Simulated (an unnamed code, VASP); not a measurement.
# Cross-check of BN between VASP and the unnamed code, part 2 of 2

One calculation is typed for both programs; each brings its own data sets. How far apart do they land? The cell is taken from a series of runs on this material, whose earlier steps may have relaxed, scaled, displaced or heated it; both programs get it as it stands.

VASP 6.6.1 and the unnamed code.

So far: Set-up; VASP: relaxation of cell and atoms, r2SCAN.

### Step 3. The unnamed code: relaxation of cell and atoms, r2SCAN

Level of this step: the unnamed code beside VASP: Kohn-Sham DFT, plane waves, r2SCAN (unnamed code).

The unnamed code runs on its PAW soft_1 files.

The same cell, functional, mesh and smearing now go to the unnamed code.

input.yaml

```yaml
crystal:
  lattice:
    - [2.55, 0.0, 0.0]
    - [-1.275, 2.20836478, 0.0]
    - [0.0, 0.0, 16.65653025]
  atoms:
    - { symbol: "N", position: [0.33333333, 0.66666667, 0.09375] }
    - { symbol: "N", position: [0.66666667, 0.33333333, 0.21875] }
    - { symbol: "N", position: [0.0, 0.0, 0.34375] }
    - { symbol: "N", position: [0.33333333, 0.66666667, 0.46875] }
    - { symbol: "N", position: [0.66666667, 0.33333333, 0.59375] }
    - { symbol: "N", position: [0.33333333, 0.66666667, 0.71875] }
    - { symbol: "N", position: [0.0, 0.0, 0.84375] }
    - { symbol: "N", position: [0.66666667, 0.33333333, 0.96875] }
    - { symbol: B, position: [0.33333333, 0.66666667, 0.0] }
    - { symbol: B, position: [0.66666667, 0.33333333, 0.125] }
    - { symbol: B, position: [0.0, 0.0, 0.25] }
    - { symbol: B, position: [0.33333333, 0.66666667, 0.375] }
    - { symbol: B, position: [0.66666667, 0.33333333, 0.5] }
    - { symbol: B, position: [0.33333333, 0.66666667, 0.625] }
    - { symbol: B, position: [0.0, 0.0, 0.75] }
    - { symbol: B, position: [0.66666667, 0.33333333, 0.875] }
kpoints:
  mp_grid: { grid: [15, 15, 2] }
scf:
  occupations: { method: fermi_dirac, width: 0.02 }
hamiltonian:
  xc: r2scan
  pseudopotentials: { kind: paw, paw: { folder: soft_1 } }
basis:
  ecutwfc: 600
output:
  forces: true
  stress: true
relax:
  f_tol: 0.005
  max_steps: 70
  cell: { stress_tol: 0.02, p_target: 0 }
```

The run is started by

```console
> dft run input.yaml --threads 4 --pin off --max-ram 10240MiB --backend cpu --events-out ev --progress --plain --runs-dir out
```

Numbers of over 12 decimals in the logs are rounded to 6 here.

Log:

```text
Engine: dft, aarch64-unknown-linux-gnu
Pseudopotentials: kind: paw
Pseudopotential: N, paw, valence charge 5, recommended cutoff 500 eV (meta_gga), soft_1/N.paw
Pseudopotential: B, paw, valence charge 3, recommended cutoff 500 eV (meta_gga), soft_1/B.paw
Functional definition: r2SCAN
  parameter k0 = 0.174
  parameter k1 = 0.065
  parameter a1 = 4.9479
  exchange = r2scan_x(k0 = k0, k1 = k1, a1 = a1)
  correlation = r2scan_c
Crystal: 16 atoms, lattice volume = 93.798 Å³
Basis set: ecut = 600 eV, 3127 PW (Γ), exchange–correlation on 96×96×540 points (64 copies of the dense FFT grid, shifted against one another)
Bands: 48, of which v1, the nominal top of the filled ones, is band 32 counted from 1 (31 counted from 0)
Symmetry: 12 space group operations
Space group: P63mc (ITA 186), of the structure as read, at distance tolerance 4.5e-5 Å
k-points: 54 of 450
Non-local potential: N, projectors of the file, l = 0: 2, l = 1: 2, l = 2: 1
Non-local potential: B, projectors of the file, l = 0: 2, l = 1: 2, l = 2: 1
PAW form: soft (Blöchl's): semilocal exchange-correlation on the pseudo side does not see the compensation charge
PAW frozen core: N, regenerated for the run's functional (the file was generated under x = pbe(κ = 0.804, μ = 0.219515), c = pbe(β = 0.066725))
PAW frozen core: B, regenerated for the run's functional (the file was generated under x = pbe(κ = 0.804, μ = 0.219515), c = pbe(β = 0.066725))
PAW one-centre angular grid: N, 302 points (default); XC on 160 Gauss nodes
PAW one-centre angular grid: B, 302 points (default); XC on 223 of its mesh's 2233 points in the sphere
Initial density: superposition of atomic densities (chi_scale 0.1, normalization cell, long waves kept (reshape's long-wave potential 0.00 eV rms))
Initial wavefunctions: pseudopotential atomic-orbital guess
Functional: x = r2scan, c = r2scan; τ floored in thin density (d = 2e-4 eV/Å³)
SCF iter   1: F=—  HF=-4354.056160 eV  |F-HF|=—  |Δ(HF+E_count)|=         —  Δρ=1.46e-1  dr2=1.62e1  dr2_τ=3.96e0  ethr=3.10e-3  ⟨swp⟩=6.8  Hψ=11589  notcnv=0  defer=167
preconditioner: auto → none  [insulator: Δε(μ)=6.439 eV  Ē_g=19.480 eV  σ=0.020 eV  W_gap=1.00  n_scr=12 (ndim 8)  ℏωp=30.7 eV  f_vac=0.000  D(μ)=0.00/eV (n_scr^D=0)  ε∞_Penn≈3.5]
SCF iter   2: F=—  HF=-4351.751279 eV  |F-HF|=—  |Δ(HF+E_count)|=    2.30e0  Δρ=6.09e-2  dr2=1.71e0  dr2_τ=4.59e-1  ethr=3.10e-3  ⟨swp⟩=3.0  Hψ=5320  notcnv=0  defer=570
SCF iter   3: F=—  HF=-4351.968896 eV  |F-HF|=—  |Δ(HF+E_count)|=   2.18e-1  Δρ=2.53e-2  dr2=3.17e-1  dr2_τ=2.22e-2  ethr=2.67e-3  ⟨swp⟩=3.0  Hψ=4028  notcnv=0  defer=192
automatic band count: iteration 3 solves 41 bands in place of 48: the levels show a gap, and the empty bands left out lie too high to hold charge; the band table lists the bands solved (type scf.n_extra_bands for more)
SCF iter   4: F=—  HF=-4352.018942 eV  |F-HF|=—  |Δ(HF+E_count)|=   5.00e-2  Δρ=1.83e-3  dr2=1.44e-3  dr2_τ=1.87e-4  ethr=4.96e-4  ⟨swp⟩=3.0  Hψ=4045  notcnv=0  defer=192
SCF iter   5: F=—  HF=-4352.019756 eV  |F-HF|=—  |Δ(HF+E_count)|=   8.14e-4  Δρ=6.25e-4  dr2=9.81e-4  dr2_τ=3.08e-5  ethr=2.26e-6  ⟨swp⟩=2.5  Hψ=3738  notcnv=0  defer=192
SCF iter   6: F=—  HF=-4352.019507 eV  |F-HF|=—  |Δ(HF+E_count)|=   2.50e-4  Δρ=1.99e-4  dr2=2.49e-5  dr2_τ=1.78e-6  ethr=1.53e-6  ⟨swp⟩=2.4  Hψ=3391  notcnv=0  defer=192
SCF iter   7: F=—  HF=-4352.019576 eV  |F-HF|=—  |Δ(HF+E_count)|=   6.91e-5  Δρ=5.32e-5  dr2=8.85e-7  dr2_τ=1.45e-7  ethr=3.88e-8  ⟨swp⟩=2.0  Hψ=3524  notcnv=0  defer=192
SCF iter   8: F=—  HF=-4352.019577 eV  |F-HF|=—  |Δ(HF+E_count)|=   1.18e-6  Δρ=2.25e-5  dr2=1.66e-7  dr2_τ=2.22e-8  ethr=1.56e-10  ⟨swp⟩=5.0  Hψ=8252  notcnv=0
SCF iter   9: F=-4352.019577 eV  HF=-4352.019577 eV  |F-HF|=1.42e-8  |Δ(HF+E_count)|=   2.02e-7  Δρ=3.40e-6  dr2=1.79e-8  dr2_τ=1.49e-9  ethr=1.56e-10  ⟨swp⟩=4.1  Hψ=7604  notcnv=0
SCF 1 converged in 9 iterations: F = -4352.019577 eV  dr2 = 1.79e-8
  greatest PAW one-centre occupation: 0.801 electrons in one spin orbital (limit 2), on the N atom at site 4 (counted from 0), in its partial waves of l = 0
relax step   1: F+E_penalty+E_count = -4352.01957699 eV  Δ(F+E_penalty+E_count) = +0.000e0 eV  max|allowed force component| = 2.052e-1 eV/Å  Δτ_max = 0.0000 Å  P = +1.069 GPa  Ω = 93.798 Å³  (9 SCF iters, dr2 threshold 1.00e-7 eV, accepted)
[...]
relax step   3: F+E_penalty+E_count = -4352.02585903 eV  Δ(F+E_penalty+E_count) = -8.816e-4 eV  max|allowed force component| = 6.942e-2 eV/Å  Δτ_max = 0.0019 Å  P = +0.115 GPa  Ω = 94.021 Å³  energy of the carried Pulay correction = -1.213e-4 eV  (5 SCF iters, dr2 threshold 1.39e-6 eV, accepted)
[...]
relax step   4: F+E_penalty+E_count = -4352.02605213 eV  Δ(F+E_penalty+E_count) = -1.931e-4 eV  max|allowed force component| = 9.295e-4 eV/Å  Δτ_max = 0.0014 Å  P = +0.001 GPa  Ω = 94.049 Å³  energy of the carried Pulay correction = -1.366e-4 eV  (5 SCF iters, dr2 threshold 3.01e-7 eV, accepted)
[...]
relax step   5: F+E_penalty+E_count = -4352.02619152 eV  Δ(F+E_penalty+E_count) = -1.394e-4 eV  max|allowed force component| = 9.312e-4 eV/Å  Δτ_max = 0.0000 Å  P = +0.001 GPa  Ω = 94.049 Å³  stress off target by 3.09e-3 GPa  SCF on the basis re-selected at this cell (its energy is not comparable with the rows above)  (5 SCF iters)
basis re-selected at this cell: Δ(F+E_penalty+E_count) = -1.394e-4 eV, ΔP = +0.000 GPa vs the last step (what re-selecting the basis moved, of the pressure what is left beyond the Pulay correction that the steps carried, after the strain that the cell walked since its last selection, with what the two solves' SCF thresholds leave and, on support functions, any second-order correction that the steps lacked; it is no m [...]
SCF converged after 5 iterations
Free energy (F): -4352.026192 eV
Harris-Foulkes:  -4352.026192 eV  (|F-HF|=3.00e-11)
Internal energy: -4352.026192 eV  (E = F + TS)
E sigma→0 (E₀):  -4352.026192 eV
Fermi energy:    13.867110 eV
--- Per-component energies (eV) ---
  E_band       = 177.906779
  E_kinetic    = 1473.903600
  E_local      = -1269.425716  (includes V_loc(G=0)·N_el)
  E_nonlocal   = 332.847602
  E_hartree    = 396.368083
  E_xc         = -736.128377
  E_vxc        = -1013.438877  (∫ρ·V_xc dr)
  E_paw        = -1678.705345  (= ΣΔE_a)
  E_vpaw       = -193.985150  (= ΣTr[D̂ρ^β])
  E_aug_tail   = 0.000204  (compensation charges beyond the density's cutoff)
  E_vtau       = 55.268971  (kinetic-family band-sum trace: ∫τ·v_τ [+ j·A + Jᵃ·Aᵃ] dr)
  E_ewald      = -2870.502185
  E_core_change = -0.384056  (= ΣΔE_core)
  E_smearing   = -0.000000  (= −TS)
  E_closure    = -0.000000  (closes the sum)
  Σ components = -4352.026192   (vs F -4352.026192, Δ=0.00e0)
--- Forces (eV/Å), atoms counted from 1 ---
  atom   1  N      0.00000000     0.00000000    -0.00018696
  atom   2  N      0.00000000    -0.00000000    -0.00066116
  atom   3  N      0.00000000    -0.00000000    -0.00033315
  atom   4  N      0.00000000    -0.00000000    -0.00088211
  atom   5  N      0.00000000    -0.00000000    -0.00018696
  atom   6  N     -0.00000000     0.00000000    -0.00066116
  atom   7  N      0.00000000     0.00000000    -0.00033315
  atom   8  N      0.00000000     0.00000000    -0.00088211
  atom   9  B      0.00000000    -0.00000000     0.00001785
  atom  10  B      0.00000000     0.00000000     0.00093114
  atom  11  B     -0.00000000     0.00000000     0.00020417
  atom  12  B     -0.00000000     0.00000000     0.00090958
  atom  13  B      0.00000000     0.00000000     0.00001785
  atom  14  B     -0.00000000    -0.00000000     0.00093114
  atom  15  B     -0.00000000    -0.00000000     0.00020417
  atom  16  B     -0.00000000    -0.00000000     0.00090958
  max |Σ_I F_I| component: 1.27e-6 eV/Å
--- Stress (GPa, compression-positive) ---
        0.003086      -0.000000       0.000000
       -0.000000       0.003086      -0.000000
        0.000000      -0.000000      -0.002591
  P = ⅓ Tr σ = 0.0012 GPa (0.012 kbar)
--- Relaxed structure (4 steps of the walk, 4 accepted, 1 SCFs on fresh bases) ---
  F+E_penalty+E_count = -4352.02619152 eV   max|allowed force component| = 9.312e-4 eV/Å   (the final SCF, on the basis selected at the relaxed cell)
  cell:  # Å, volume = 94.0494 Å³
    - [2.549520, 0.0, 0]
    - [-1.274760, 2.207949, 0]
    - [0, 0.0, 16.707385]
  atoms:
    - { symbol: N, position: [0.333333, 0.666667, 0.094075] }
    - { symbol: N, position: [0.666667, 0.333333, 0.218906] }
    - { symbol: N, position: [0, 0, 0.343646] }
    - { symbol: N, position: [0.333333, 0.666667, 0.468341] }
    - { symbol: N, position: [0.666667, 0.333333, 0.594075] }
    - { symbol: N, position: [0.333333, 0.666667, 0.718906] }
    - { symbol: N, position: [0, 0, 0.843646] }
    - { symbol: N, position: [0.666667, 0.333333, 0.968341] }
    - { symbol: B, position: [0.333333, 0.666667, -0.000239572] }
    - { symbol: B, position: [0.666667, 0.333333, 0.125398] }
    - { symbol: B, position: [0, 0, 0.250080] }
    - { symbol: B, position: [0.333333, 0.666667, 0.374795] }
    - { symbol: B, position: [0.666667, 0.333333, 0.499760] }
    - { symbol: B, position: [0.333333, 0.666667, 0.625398] }
    - { symbol: B, position: [0, 0, 0.750080] }
    - { symbol: B, position: [0.666667, 0.333333, 0.874795] }
```

Together with a second run for the bands and any earlier pass of the relaxation (not shown), it took 67 s on 4 threads of Arm Neoverse V2, shared host.

The column dr2 measures how far the density is from self-consistency, as an energy; F and HF (Harris–Foulkes) agree once it is small.

### Step 4. Side by side

Known differences besides the potentials themselves: VASP keeps PBE cores, the unnamed code makes them for the functional; the cutoff is 600 eV in the unnamed code and 660 eV in VASP; the unnamed code adds a Pulay correction to the stress that steers its cell, VASP none. Total energies have different zeros and are not compared.

The two programs side by side:

```
                                         quantity  unnamed   VASP  difference
                                      volume (Å³)   94.05   94.40     -0.37 %
edge a after relaxation, in the typed setting (Å)   2.550   2.553     -0.13 %
edge c after relaxation, in the typed setting (Å)  16.707  16.728     -0.13 %
```

### Step 5. Outcome

```json
{
  "difference in volume (relaxation of cell and atoms, r2SCAN)": "-0.37 %"
}
```

What this shows: The difference in volume is -0.37 % (relaxation of cell and atoms, r2SCAN), within the 1.2 % picked in this series as the mark of a large difference, as far as the stopping tolerances let one tell. How closely two codes agree says nothing of how well the functional describes the real material.

[Lines on the potential files, build, host, timing and source positions are cut from VASP's logs without a mark.]

[Logs are printed without paths, hosts, clocks, repeated set-up lines and the standing remarks that a program may print on its own settings, such as how far it seeks lower states.]

[Hosts, paths, dates, database ids (printed as entryN), source tags and the programs' standing remarks are cut or masked in the printed files.]

[VASP runs that did not converge can be left out without a line of their own.]
